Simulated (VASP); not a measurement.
Given:

```xyz
4
Lattice="1.5456 -2.6770 0.0000 1.5456 2.6770 0.0000 0.0000 0.0000 5.0759" Properties=species:S:1:pos:R:3 pbc="T T T"
Si     1.5456    -0.9673     2.5358
Si     1.5456     0.8923     5.0737
C      1.5456    -0.8923     4.4435
C      1.5456     0.8923     1.9056
```

Calculation: PBE GGA, VASP's PBE PAW potentials (set 64) (plane waves; VASP). Run with 600 eV cut-off, 8×8×4 Γ-centred mesh, Gaussian smearing of 0.050 eV, potentials Si C.

Estimate the energy per atom (σ→0), largest force.

```json
{
 "energy per atom (σ→0)": "-7515 meV/atom",
 "largest_force": "0.05117 Ry/bohr"
}
```

The absolute energy has meaning only against runs of the same code, potentials and settings.

The compound is SiC in the wurtzite structure, the rare 2H polytype. This cell was strained or had an atom moved on purpose.
